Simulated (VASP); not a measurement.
Calculation: PBE GGA, VASP's PBE PAW potentials (set 64) (plane waves; VASP).

The input files of a VASP run:

KPOINTS:
```
Automatic mesh
0
Gamma
9 9 9
0 0 0
```

File POSCAR:
```
NaF
3.2739040
  0.0000000000   0.7071068669   0.7071068669
  0.7071068669   0.0000000000   0.7071068669
  0.7071068669   0.7071068669   0.0000000000
Na F
1 1
Direct
  0.0000000000   0.0000000000   0.0000000000
  0.5000000000   0.5000000000   0.5000000000
```

INCAR:
```
SYSTEM = NaF
PREC = Accurate
ENCUT = 800
EDIFF = 1E-6
NELM = 100
ALGO = Normal
LREAL = .FALSE.
LASPH = .TRUE.
ISMEAR = 0
SIGMA = 0.05
GGA = PE
LWAVE = .FALSE.
LCHARG = .FALSE.
ISIF = 2
```

POTCAR, in this order: Na_pv F_h (PBE.64 set). Program: vasp_std.

Output

**OUTCAR**
```
 ion  position               nearest neighbor table
   1  0.000  0.000  0.000-
   2  0.500  0.500  0.500-
  LATTYP: Found a face centered cubic cell.
 ALAT       =     4.6300000000
 Subroutine PRICEL returns:
 Original cell was already a primitive cell.
 Subroutine GETGRP returns: Found 48 space group operations
The static configuration has the point symmetry O_h .
The dynamic configuration has the point symmetry O_h .
 Subroutine INISYM returns: Found 48 space group operations
 Subroutine IBZKPT returns following result:
 Found     35 irreducible k-points:

 Following reciprocal coordinates:
            Coordinates               Weight
  0.000000  0.000000  0.000000      1.000000
  0.111111  0.000000  0.000000      8.000000
  0.222222  0.000000  0.000000      8.000000
  0.333333  0.000000  0.000000      8.000000
  0.444444  0.000000  0.000000      8.000000
  0.111111  0.111111  0.000000      6.000000
  0.222222  0.111111  0.000000     24.000000
  0.333333  0.111111  0.000000     24.000000
  0.444444  0.111111  0.000000     24.000000
 -0.444444  0.111111  0.000000     24.000000
 -0.333333  0.111111  0.000000     24.000000
 -0.222222  0.111111  0.000000     24.000000
 -0.111111  0.111111  0.000000     12.000000
  0.222222  0.222222  0.000000      6.000000
  0.333333  0.222222  0.000000     24.000000
  0.444444  0.222222  0.000000     24.000000
 -0.444444  0.222222  0.000000     24.000000
 -0.333333  0.222222  0.000000     24.000000
 -0.222222  0.222222  0.000000     12.000000
  0.333333  0.333333  0.000000      6.000000
  0.444444  0.333333  0.000000     24.000000
 -0.444444  0.333333  0.000000     24.000000
 -0.333333  0.333333  0.000000     12.000000
  0.444444  0.444444  0.000000      6.000000
 -0.444444  0.444444  0.000000     12.000000
  0.333333  0.222222  0.111111     24.000000
  0.444444  0.222222  0.111111     48.000000
 -0.444444  0.222222  0.111111     48.000000
  0.444444  0.333333  0.111111     24.000000
 -0.444444  0.333333  0.111111     48.000000
 -0.333333  0.333333  0.111111     48.000000
 -0.222222  0.333333  0.111111     24.000000
 -0.444444  0.444444  0.111111     24.000000
 -0.333333  0.444444  0.111111     24.000000
 -0.333333  0.444444  0.222222     24.000000
   k-points           NKPTS =     35   k-points in BZ     NKDIM =     35   number of bands    NBANDS=     11
   number of dos      NEDOS =    301   number of ions     NIONS =      2
   total plane-waves  NPLWV =  27000
   dimension x,y,z NGX =    30 NGY =   30 NGZ =   30
   dimension x,y,z NGXF=    60 NGYF=   60 NGZF=   60
   ions per type =               1   1
   PREC   = accura    normal or accurate (medium, high low for compatibility)
   ISTART =      0    job   : 0-new  1-cont  2-samecut
   ICHARG =      2    charge: 1-file 2-atom 10-const
   ISPIN  =      1    spin polarized calculation?
   LNONCOLLINEAR =      F non collinear calculations
   LSORBIT =      F    spin-orbit coupling
   INIWAV =      1    electr: 0-lowe 1-rand  2-diag
   ENCUT  =  800.0 eV  58.80 Ry    7.67 a.u.   7.55  7.55  7.55*2*pi/ulx,y,z
   NELM   =    100;   NELMIN=  2; NELMDL= -5     # of ELM steps
   EDIFF  = 0.1E-05   stopping-criterion for ELM
   LREAL  =      F    real-space projection
   NLSPLINE    = F    spline interpolate recip. space projectors
   LMAXMIX     =    2 max onsite mixed and CHGCAR
   VOSKOWN=      0    Vosko Wilk Nusair interpolation
   EDIFFG = 0.1E-04   stopping-criterion for IOM
   NSW    =      0    number of steps for IOM
   NBLOCK =      1;   KBLOCK =      1    inner block; outer block
   IBRION =     -1    ionic relax: 0-MD 1-quasi-New 2-CG
...
```

### OSZICAR
```
       N       E                     dE             d eps       ncg     rms          rms(c)
DAV:   1     0.154511000308E+03    0.15451E+03   -0.10400E+04   770   0.208E+03
DAV:   2     0.719699275344E+01   -0.14731E+03   -0.13731E+03  1026   0.415E+02
DAV:   3    -0.901430619943E+01   -0.16211E+02   -0.16037E+02   927   0.129E+02
DAV:   4    -0.943382102133E+01   -0.41951E+00   -0.41904E+00   872   0.201E+01
DAV:   5    -0.944191168939E+01   -0.80907E-02   -0.80899E-02   872   0.272E+00    0.550E+00
DAV:   6    -0.857697664172E+01    0.86494E+00   -0.36300E+00  1104   0.186E+01    0.212E+00
DAV:   7    -0.856467175282E+01    0.12305E-01   -0.35691E-02   782   0.328E+00    0.116E+00
DAV:   8    -0.856434465265E+01    0.32710E-03   -0.31182E-02   773   0.464E+00    0.146E-01
DAV:   9    -0.856542381361E+01   -0.10792E-02   -0.36433E-03   887   0.709E-01    0.511E-02
DAV:  10    -0.856542502849E+01   -0.12149E-05   -0.26183E-04   818   0.270E-01    0.651E-03
DAV:  11    -0.856542727347E+01   -0.22450E-05   -0.10844E-05   872   0.884E-02    0.358E-03
DAV:  12    -0.856542773380E+01   -0.46033E-06   -0.15611E-06   788   0.241E-02
   1 F= -.85654277E+01 E0= -.85654277E+01  d E =-.982518E-14
```

OUTCAR:
```
------------------------ aborting loop because EDIFF is reached ----------------------------------------
  FORCE on cell =-STRESS in cart. coord.  units (eV):
  Direction    XX          YY          ZZ          XY          YZ          ZX
  --------------------------------------------------------------------------------------
  Total       -0.2499331     -0.2499331     -0.2499331     -0.0000000     -0.0000000      0.0000000
  in kB      -16.1380635    -16.1380635    -16.1380635     -0.0000000     -0.0000000      0.0000000
  external PRESSURE =     -16.1380635 kB  Pullay stress =       0.0000000 kB
  volume of cell :       24.81
      direct lattice vectors                 reciprocal lattice vectors
     0.000000000  2.315000000  2.315000000    -0.215982721  0.215982721  0.215982721
     2.315000000  0.000000000  2.315000000     0.215982721 -0.215982721  0.215982721
     2.315000000  2.315000000  0.000000000     0.215982721  0.215982721 -0.215982721
  FREE ENERGIE OF THE ION-ELECTRON SYSTEM (eV)
  ---------------------------------------------------
  free  energy   TOTEN  =        -8.5654277338 eV

  energy  without entropy=       -8.5654277338  energy(sigma->0) =       -8.56542773
```
(Selected blocks of OUTCAR.)

The compound is NaF in the rock salt structure. The cell was not relaxed at this level. The negative pressure is an artefact of the finite plane-wave basis (Pulay stress), since the hard F_h potential is not converged for stress at 800 eV. PBE's equilibrium cell is larger than this one, so a converged basis would give a positive pressure. The run is one of a series of settings (ENCUT = 800, POTCAR Na_pv F_h (PBE.64 set) against the base run), some of them coarse on purpose.
